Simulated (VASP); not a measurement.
# LuHg (Pm-3m) in VASP: further runs

LuHg is run at these levels: PBEsol; tasks: single point.

Everything below comes from runs of VASP 6.6.1. Logs are shortened: lines on timing, memory, paths and dates and some standing lists are left out, and cuts for length are marked.

### Step 1. The cell of the first run

The structure is cubic, space group Pm-3m (No. 221). Conventional cell: a = 3.540 Å, b = 3.540 Å, c = 3.540 Å, α = 90.00°, β = 90.00°, γ = 90.00°. Within 4.0 Å of Lu (site symmetry m-3m) lie 8 Hg at 3.07 Å and 6 Lu at 3.54 Å. Within 4.0 Å of Hg (site symmetry m-3m) lie 8 Lu at 3.07 Å and 6 Hg at 3.54 Å.

### Step 2. Single point, PBEsol (22.18 Å³/atom)

INCAR

```
SYSTEM = LuHg
ALGO = Normal
EDIFF = 1E-6
ENCUT = 520
GGA = PS
ISIF = 2
ISMEAR = 0
LASPH = .True.
LCHARG = .True.
LELF = .True.
LREAL = .False.
LVHAR = .True.
LWAVE = .False.
NBANDS = 26
NELM = 60
PREC = Accurate
SIGMA = 0.05
```

KPOINTS

```
k-points
0
Gamma
  8 8 8
  0 0 0
```

POSCAR

```
LuHg
1.0
    3.5397942155      0.0000000000      0.0000000000
    0.0000000000      3.5397942155      0.0000000000
    0.0000000000      0.0000000000      3.5397942155
Lu Hg
1 1
Direct
    0.0000000000      0.0000000000      0.0000000000
    0.5000000000      0.5000000000      0.5000000000
```

Potentials or basis: VASP PAW PBE potentials, release 64 (Lu, Hg).

Run with:

```console
$ cat potpaw_PBE.64/Lu/POTCAR potpaw_PBE.64/Hg/POTCAR > POTCAR
$ mpirun -np 1 vasp_std > vasp.out
```

OUTCAR:

```text
SYSTEM = LuHg
   EDIFF = 1E-6
   ENCUT = 520
   GGA = PS
   ISIF = 2
   ISMEAR = 0
   LASPH = .True.
   LREAL = .False.
   NELM = 60
   PREC = Accurate

 ion  position               nearest neighbor table
   1  0.000  0.000  0.000-   2 3.07   2 3.07   2 3.07   2 3.07   2 3.07   2 3.07   2 3.07   2 3.07

   2  0.500  0.500  0.500-   1 3.07   1 3.07   1 3.07   1 3.07   1 3.07   1 3.07   1 3.07   1 3.07

  LATTYP: Found a simple cubic cell.
 ALAT       =     3.5397942155

  Lattice vectors:

 A1 = (   3.5397942155,   0.0000000000,   0.0000000000)
 A2 = (   0.0000000000,   3.5397942155,   0.0000000000)
 A3 = (   0.0000000000,   0.0000000000,   3.5397942155)

Analysis of symmetry for initial positions (statically):
=====================================================================
 Subroutine PRICEL returns:
 Original cell was already a primitive cell.

 Routine SETGRP: Setting up the symmetry group for a
 simple cubic supercell.

 Subroutine GETGRP returns: Found 48 space group operations
 (whereof 48 operations were pure point group operations)
 out of a pool of 48 trial point group operations.

The static configuration has the point symmetry O_h .

Analysis of symmetry for dynamics (positions and initial velocities):
=====================================================================
 Subroutine PRICEL returns:
 Original cell was already a primitive cell.

 Routine SETGRP: Setting up the symmetry group for a
 simple cubic supercell.

 Subroutine GETGRP returns: Found 48 space group operations
 (whereof 48 operations were pure point group operations)
 out of a pool of 48 trial point group operations.

The dynamic configuration has the point symmetry O_h .

 Subroutine INISYM returns: Found 48 space group operations
 (whereof 48 operations are pure point group operations),
 and found     1 'primitive' translations

----------------------------------------------------------------------------------------

                                     Primitive cell

  volume of cell :      44.3541

  direct lattice vectors                    reciprocal lattice vectors
     3.539794216  0.000000000  0.000000000     0.282502298  0.000000000  0.000000000
     0.000000000  3.539794216  0.000000000     0.000000000  0.282502298  0.000000000
     0.000000000  0.000000000  3.539794216     0.000000000  0.000000000  0.282502298

  length of vectors
     3.539794216  3.539794216  3.539794216     0.282502298  0.282502298  0.282502298

  position of ions in fractional coordinates (direct lattice)
     0.000000000  0.000000000  0.000000000
[... 77 lines left out ...]
   NELM   =     60;   NELMIN=  2; NELMDL= -5     # of ELM steps
   EDIFF  = 0.1E-05   stopping-criterion for ELM
   LREAL  =      F    real-space projection
   EDIFFG = 0.1E-04   stopping-criterion for IOM
   NSW    =      0    number of steps for IOM
   IBRION =     -1    ionic relax: 0-MD 1-quasi-New 2-CG
   NFREE  =      0    steps in history (QN), initial steepest desc. (CG)
   ISIF   =      2    stress and relaxation
   ISYM   =      2    0-nonsym 1-usesym 2-fastsym
   POTIM  = 0.5000    time-step for ionic-motion
   TEBEG  =    0.0;   TEEND  =   0.0 temperature during run
   PSTRESS=    0.0 pullay stress
   NELECT =      37.0000    total number of electrons
   NUPDOWN=      -1.0000    fix difference up-down
   EMIN   =  10.00;   EMAX   =-10.00  energy-range for DOS
   EFERMI =   0.00;   METHOD = LEGACY
   ISMEAR =     0;   SIGMA  =   0.05  broadening in eV -4-tet -1-fermi 0-gaus
   EFERMI_NEDOS =   21; number of points for ismear=-14 and -15
   IALGO  =     38    algorithm
   IMIX   =      4    mixing-type and parameters
     AMIX     =   0.40;   BMIX     =  1.00
     AMIX_MAG =   1.60;   BMIX_MAG =  1.00
  volume/ion in A,a.u.               =      22.18       149.66
  Fermi-wavevector in a.u.,A,eV,Ry     =   1.541100  2.912256 32.313676  2.374988
  Thomas-Fermi vector in A             =   2.647093
   LORBIT       =      0    0 simple, 1 ext, 2 COOP (PROOUT), +10 PAW based schemes
   GGA     = PS    functional components
   LHFCALC =     F    Hartree Fock is set to
   AEXX    =    0.0000 exact exchange contribution
   IVDW    =     0    specifies the selected vdW correction
   LEPSILON=     F    determine dielectric tensor
   LRPA    =     F    only Hartree local field effects (RPA)
 non-spin polarized calculation
 Gauss-broadening in eV      SIGMA  =   0.05
  energy-cutoff  :      520.00
  volume of cell :       44.35
 maximum number of plane-waves:      1222
 NGX is ok and might be reduce to    28
   NGX = 13   NGY = 13   NGZ = 13

 number of electron      37.0000018 magnetization

 Free energy of the ion-electron system (eV)
  ---------------------------------------------------
  ext. energy  EPLUGINS =         0.00000000
  ---------------------------------------------------
  free energy    TOTEN  =        -6.56219369 eV

  energy without entropy =       -6.55944086  energy(sigma->0) =       -6.56081727

 E-fermi :   3.8607     XC(G=0): -11.8295

 val. band max:        3.8346916820   @ k =   0.3750   0.2500   0.1250
 cond. band min:       3.8975424956   @ k =   0.5000   0.0000   0.0000
 fundamental gap:      0.0628508136
 Fermi energy:         3.8606887016

 k-point     1 :       0.0000    0.0000    0.0000
  band No.  band energies     occupation
      1     -52.8585      2.00000
      2     -23.4453      2.00000
      3     -23.4453      2.00000
      4     -23.4453      2.00000
      5      -5.3138      2.00000
      6      -4.3972      2.00000
[... 685 lines left out ...]
     25      10.6804      0.00000
     26      13.7148      0.00000

 [... further k-points ...]

------------------------ aborting loop because EDIFF is reached ----------------------------------------

  FORCE on cell =-STRESS in cart. coord.  units (eV):
  Direction    XX          YY          ZZ          XY          YZ          ZX
  --------------------------------------------------------------------------------------
  -------------------------------------------------------------------------------------
  Total        1.1083275      1.1083275      1.1083275      0.0000000      0.0000000     -0.0000000
  in kB       40.0354438     40.0354438     40.0354438      0.0000000      0.0000000     -0.0000000
  external PRESSURE =      40.0354438 kB  Pullay stress =       0.0000000 kB

 VOLUME and BASIS-vectors are now :
 -----------------------------------------------------------------------------
  energy-cutoff  :      520.00
  volume of cell :       44.35
      direct lattice vectors                 reciprocal lattice vectors
     3.539794216  0.000000000  0.000000000     0.282502298  0.000000000  0.000000000
     0.000000000  3.539794216  0.000000000     0.000000000  0.282502298  0.000000000
     0.000000000  0.000000000  3.539794216     0.000000000  0.000000000  0.282502298

 POSITION                                       TOTAL-FORCE (eV/Angst)
 -----------------------------------------------------------------------------------
      0.00000      0.00000      0.00000         0.000000      0.000000      0.000000
      1.76990      1.76990      1.76990         0.000000      0.000000      0.000000
 -----------------------------------------------------------------------------------
    total drift:                               -0.000000      0.000000      0.000000

  FREE ENERGIE OF THE ION-ELECTRON SYSTEM (eV)
  ---------------------------------------------------
  free  energy   TOTEN  =        -6.5621936917 eV

  energy  without entropy=       -6.5594408570  energy(sigma->0) =       -6.56081727
```

stdout:

```text
POSCAR found type information on POSCAR LuHg
 POSCAR found :  2 types and       2 ions
 scaLAPACK will be used
 -----------------------------------------------------------------------------
|                                                                             |
|                                                                             |
|     You enforced a specific xc type in the INCAR file but a different       |
|     I HOPE YOU KNOW WHAT YOU ARE DOING!                                     |
|                                                                             |
 -----------------------------------------------------------------------------

 LDA part: xc-table for (Slater+PW92), standard interpolation
 POSCAR, INCAR and KPOINTS ok, starting setup
 FFT: planning ... GRIDC
 FFT: planning ... GRID_SOFT
 FFT: planning ... GRID
 WAVECAR not read
 entering main loop
```

It took 67 s on 1 thread of Intel Xeon 8259CL, shared host; peak memory 0.2 GiB.

Results:

```yaml
Free_energy: -6.5622 eV
Pressure: 4.0 GPa
Band_gap_on_the_k_mesh: zero (an odd number of electrons rules out a gap without spin polarisation)
```

Levels at points of the mesh, in eV from the Fermi level:
```
           k point  band 15  band 16  band 17  band 18  band 19  band 20  band 21  band 22  band 23  band 24
(0.00, 0.00, 0.00)    -5.41    -5.41    -5.38     0.45     0.45     4.68     4.68     4.68     4.74     4.74
(0.50, 0.00, 0.00)    -5.35    -5.33    -5.08    -4.72     0.04     1.24     1.24     4.33     5.56     9.57
(0.50, 0.50, 0.00)    -5.37    -5.37    -4.71    -0.92    -0.92     0.41     3.55     3.55     5.84     6.60
(0.50, 0.50, 0.50)    -5.38    -5.38    -2.28    -2.28    -2.28    -1.50     5.63     5.63     5.63     6.01
```

Caveat: the cell stands under pressure; the PAW data sets were made with another functional, which shifts forces and pressure a little; spin-orbit coupling is left out, which moves the levels of the heavy elements.

### Step 3. Single point, PBEsol (22.64 Å³/atom)

This run uses another cell than the first one, of 22.64 Å³/atom.

INCAR

```
SYSTEM = LuHg
PREC = Accurate ; ENCUT = 520
EDIFF = 1E-6 ; ISMEAR = 0
SIGMA = 0.05 ; LREAL = .FALSE.
LASPH = .TRUE. ; NELM = 60
ALGO = Normal ; ISIF = 2
LWAVE = .FALSE. ; LCHARG = .TRUE.
GGA = PS ; LELF = .TRUE.
LVHAR = .TRUE. ; NBANDS = 26
```

KPOINTS

```
regular mesh
0
G
  8 8 8
  0 0 0
```

POSCAR

```
LuHg
1.0
    3.5642073609      0.0000000000      0.0000000000
    0.0000000000      3.5642073609      0.0000000000
    0.0000000000      0.0000000000      3.5642073609
Lu Hg
1 1
Direct
    0.0000000000      0.0000000000      0.0000000000
    0.5000000000      0.5000000000      0.5000000000
```

Potentials or basis: VASP PAW PBE potentials, release 64 (Lu, Hg).

Run with:

```console
$ cat potpaw_PBE.64/Lu/POTCAR potpaw_PBE.64/Hg/POTCAR > POTCAR
$ mpirun -np 1 vasp_std > vasp.out
```

OUTCAR:

```text
SYSTEM = LuHg
   PREC = Accurate
   ENCUT = 520
   EDIFF = 1E-6
   ISMEAR = 0
   LREAL = .FALSE.
   LASPH = .TRUE.
   NELM = 60
   ISIF = 2
   GGA = PS

 ion  position               nearest neighbor table
   1  0.000  0.000  0.000-   2 3.09   2 3.09   2 3.09   2 3.09   2 3.09   2 3.09   2 3.09   2 3.09

   2  0.500  0.500  0.500-   1 3.09   1 3.09   1 3.09   1 3.09   1 3.09   1 3.09   1 3.09   1 3.09

  LATTYP: Found a simple cubic cell.
 ALAT       =     3.5642073609

  Lattice vectors:

 A1 = (   3.5642073609,   0.0000000000,   0.0000000000)
 A2 = (   0.0000000000,   3.5642073609,   0.0000000000)
 A3 = (   0.0000000000,   0.0000000000,   3.5642073609)

Analysis of symmetry for initial positions (statically):
=====================================================================
 Subroutine PRICEL returns:
 Original cell was already a primitive cell.

 Routine SETGRP: Setting up the symmetry group for a
 simple cubic supercell.

 Subroutine GETGRP returns: Found 48 space group operations
 (whereof 48 operations were pure point group operations)
 out of a pool of 48 trial point group operations.

The static configuration has the point symmetry O_h .

Analysis of symmetry for dynamics (positions and initial velocities):
=====================================================================
 Subroutine PRICEL returns:
 Original cell was already a primitive cell.

 Routine SETGRP: Setting up the symmetry group for a
 simple cubic supercell.

 Subroutine GETGRP returns: Found 48 space group operations
 (whereof 48 operations were pure point group operations)
 out of a pool of 48 trial point group operations.

The dynamic configuration has the point symmetry O_h .

 Subroutine INISYM returns: Found 48 space group operations
 (whereof 48 operations are pure point group operations),
 and found     1 'primitive' translations

----------------------------------------------------------------------------------------

                                     Primitive cell
[... 109 lines left out ...]
   IMIX   =      4    mixing-type and parameters
     AMIX     =   0.40;   BMIX     =  1.00
     AMIX_MAG =   1.60;   BMIX_MAG =  1.00
  volume/ion in A,a.u.               =      22.64       152.78
  Fermi-wavevector in a.u.,A,eV,Ry     =   1.530544  2.892308 31.872525  2.342564
  Thomas-Fermi vector in A             =   2.638012
   LORBIT       =      0    0 simple, 1 ext, 2 COOP (PROOUT), +10 PAW based schemes
   GGA     = PS    functional components
   LHFCALC =     F    Hartree Fock is set to
   AEXX    =    0.0000 exact exchange contribution
   IVDW    =     0    specifies the selected vdW correction
   LEPSILON=     F    determine dielectric tensor
   LRPA    =     F    only Hartree local field effects (RPA)
 non-spin polarized calculation
 Gauss-broadening in eV      SIGMA  =   0.05
  energy-cutoff  :      520.00
  volume of cell :       45.28
 maximum number of plane-waves:      1236
 NGX is ok and might be reduce to    28
   NGX = 13   NGY = 13   NGZ = 13

 number of electron      37.0000013 magnetization

 Free energy of the ion-electron system (eV)
  ---------------------------------------------------
  ext. energy  EPLUGINS =         0.00000000
  ---------------------------------------------------
  free energy    TOTEN  =        -6.58007388 eV

  energy without entropy =       -6.57722002  energy(sigma->0) =       -6.57864695

 E-fermi :   3.7259     XC(G=0): -11.7172

 val. band max:        3.7009790808   @ k =   0.3750   0.2500   0.1250
 cond. band min:       3.7637177758   @ k =   0.3750   0.2500   0.0000
 fundamental gap:      0.0627386950
 Fermi energy:         3.7259079119

 k-point     1 :       0.0000    0.0000    0.0000
  band No.  band energies     occupation
      1     -53.0453      2.00000
      2     -23.6302      2.00000
      3     -23.6302      2.00000
      4     -23.6302      2.00000
      5      -5.3260      2.00000
      6      -4.4398      2.00000
[... 685 lines left out ...]
     25      10.3695      0.00000
     26      13.4081      0.00000

 [... further k-points ...]

------------------------ aborting loop because EDIFF is reached ----------------------------------------

  FORCE on cell =-STRESS in cart. coord.  units (eV):
  Direction    XX          YY          ZZ          XY          YZ          ZX
  --------------------------------------------------------------------------------------
  -------------------------------------------------------------------------------------
  Total        0.5691195      0.5691195      0.5691195      0.0000000      0.0000000      0.0000000
  in kB       20.1384083     20.1384083     20.1384083      0.0000000      0.0000000      0.0000000
  external PRESSURE =      20.1384083 kB  Pullay stress =       0.0000000 kB

 VOLUME and BASIS-vectors are now :
 -----------------------------------------------------------------------------
  energy-cutoff  :      520.00
  volume of cell :       45.28
      direct lattice vectors                 reciprocal lattice vectors
     3.564207361  0.000000000  0.000000000     0.280567290  0.000000000  0.000000000
     0.000000000  3.564207361  0.000000000     0.000000000  0.280567290  0.000000000
     0.000000000  0.000000000  3.564207361     0.000000000  0.000000000  0.280567290

 POSITION                                       TOTAL-FORCE (eV/Angst)
 -----------------------------------------------------------------------------------
      0.00000      0.00000      0.00000         0.000000      0.000000      0.000000
      1.78210      1.78210      1.78210         0.000000      0.000000      0.000000
 -----------------------------------------------------------------------------------
    total drift:                               -0.000000      0.000000      0.000000

  FREE ENERGIE OF THE ION-ELECTRON SYSTEM (eV)
  ---------------------------------------------------
  free  energy   TOTEN  =        -6.5800738778 eV

  energy  without entropy=       -6.5772200193  energy(sigma->0) =       -6.57864695
```

OSZICAR:

```text
N       E                     dE             d eps       ncg     rms          rms(c)
DAV:   1     0.209652360546E+03    0.20965E+03   -0.15899E+04  2476   0.467E+03
DAV:   2     0.985410018598E+01   -0.19980E+03   -0.19120E+03  1980   0.509E+02
DAV:   3    -0.654839512013E+01   -0.16402E+02   -0.16091E+02  2054   0.105E+02
DAV:   4    -0.702218051023E+01   -0.47379E+00   -0.47012E+00  2478   0.157E+01
DAV:   5    -0.703315282245E+01   -0.10972E-01   -0.10963E-01  2154   0.240E+00    0.599E+00
DAV:   6    -0.662589901053E+01    0.40725E+00   -0.10472E+00  2404   0.105E+01    0.378E+00
DAV:   7    -0.659214334078E+01    0.33756E-01   -0.94113E-02  2488   0.369E+00    0.189E+00
DAV:   8    -0.657999250804E+01    0.12151E-01   -0.20676E-02  2746   0.121E+00    0.160E-01
DAV:   9    -0.658001938498E+01   -0.26877E-04   -0.12029E-03  2610   0.622E-01    0.985E-02
DAV:  10    -0.658007186125E+01   -0.52476E-04   -0.12865E-04  2686   0.117E-01    0.214E-02
DAV:  11    -0.658007357241E+01   -0.17112E-05   -0.16360E-05  1996   0.288E-02    0.467E-03
DAV:  12    -0.658007387777E+01   -0.30536E-06   -0.75371E-07  1448   0.137E-02
   1 F= -.65800739E+01 E0= -.65786469E+01  d E =-.285386E-02
```

It took 66 s on 1 thread of Intel Xeon 8259CL, shared host; peak memory 0.19 GiB.

Results:

```yaml
Free_energy: -6.5801 eV
Pressure: 2.0 GPa
Band_gap_on_the_k_mesh: zero (an odd number of electrons rules out a gap without spin polarisation)
```

Caveat: the PAW data sets were made with another functional, which shifts forces and pressure a little; spin-orbit coupling is left out, which moves the levels of the heavy elements.

[end of part 1 of 2]
